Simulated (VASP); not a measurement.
Level of theory: PBEsol GGA, VASP's PBE PAW potentials (set 64) (plane waves; VASP).

Input for VASP

### INCAR
```
! general
SYSTEM =YB2
PREC   =Accurate
ENCUT  =650
LREAL  =.FALSE.
LASPH  =.TRUE.   ! aspherical one-centre terms

! electronic loop
EDIFF  =1E-7   ! SCF stop (eV)
NELM   =100   ! most electronic steps
ALGO   =Normal
LMAXMIX=4   ! l cut-off of mixed one-centre charges

! smearing
ISMEAR =1   ! Methfessel-Paxton
SIGMA  =0.1   ! width (eV)

! functional
GGA    =PS   ! PBEsol

! ions
IBRION =6
NSW    =1
ISIF   =3   ! ions, shape and volume
POTIM  =0.015
NFREE  =2

! output
LWAVE  =.FALSE.
LCHARG =.FALSE.
```

File KPOINTS:
```
Automatic mesh
0
Gamma
10 10 7
0 0 0
```

File POSCAR:
```
YB2
1
    3.2705269706     0.0000000000     0.0000000000
   -1.6352634853     2.8323591546     0.0000000000
    0.0000000000     0.0000000000     3.8269154400
Y B
1 2
Direct
  0.0000000000   0.0000000000   0.0000000000
  0.3333330000   0.6666670000   0.5000000000
  0.6666670000   0.3333330000   0.5000000000
```

POTCAR, in this order: Y_sv B (PBE.64 set). Program: vasp_std.

Output

### OUTCAR
```


   1 f  =   20.583320 THz   129.328813 2PiTHz  686.585645 cm-1    85.125732 meV

   2 f  =   20.583318 THz   129.328800 2PiTHz  686.585575 cm-1    85.125724 meV

   3 f  =   17.155469 THz   107.790993 2PiTHz  572.244864 cm-1    70.949289 meV

   4 f  =   11.136527 THz    69.972864 2PiTHz  371.474562 cm-1    46.056955 meV

   5 f  =   10.608487 THz    66.655091 2PiTHz  353.861042 cm-1    43.873158 meV

   6 f  =   10.608486 THz    66.655084 2PiTHz  353.861006 cm-1    43.873153 meV

   7 f/i=    0.001101 THz     0.006918 2PiTHz    0.036724 cm-1     0.004553 meV

   8 f/i=    0.004163 THz     0.026156 2PiTHz    0.138857 cm-1     0.017216 meV

   9 f/i=    0.004163 THz     0.026156 2PiTHz    0.138857 cm-1     0.017216 meV

 ELASTIC MODULI CONTR FROM IONIC RELAXATION (kBar)
 Direction    XX          YY          ZZ          XY          YZ          ZX
 --------------------------------------------------------------------------------
 XX         -98.8726     98.8726      0.0000     -0.0000      0.0000      0.0000
 YY          98.8726    -98.8726     -0.0000      0.0000      0.0000      0.0000
 ZZ           0.0000     -0.0000     -0.0000      0.0000      0.0000      0.0000
 XY          -0.0000      0.0000      0.0000    -98.8726      0.0000      0.0000
 YZ           0.0000      0.0000      0.0000      0.0000      0.0000      0.0000
 ZX           0.0000      0.0000      0.0000      0.0000      0.0000      0.0000
 --------------------------------------------------------------------------------

 TOTAL ELASTIC MODULI (kBar)
 Direction    XX          YY          ZZ          XY          YZ          ZX
 --------------------------------------------------------------------------------
 XX        3954.4237    414.9428    793.0881     -0.0000      0.0000      0.0000
 YY         414.9428   3954.4221    793.0879      0.0000      0.0000      0.0000
 ZZ         793.0881    793.0879   3616.7035     -0.0000      0.0000      0.0000
 XY          -0.0000      0.0000     -0.0000   1769.7400      0.0000      0.0000
 YZ           0.0000      0.0000      0.0000      0.0000   1729.9338      0.0000
 ZX           0.0000      0.0000      0.0000      0.0000      0.0000   1729.9342
 --------------------------------------------------------------------------------
```
(Selected blocks of OUTCAR.)

Finite-difference elastic constants of metals are sensitive to mesh and smearing; shear constants can be off by tens of GPa.

The structure comes from a computed database's YB2 entry (P6/mmm); how it stands against other phases isn't given here. It was relaxed first. The electron count is odd and the run is not spin-polarised, which forces a metal.
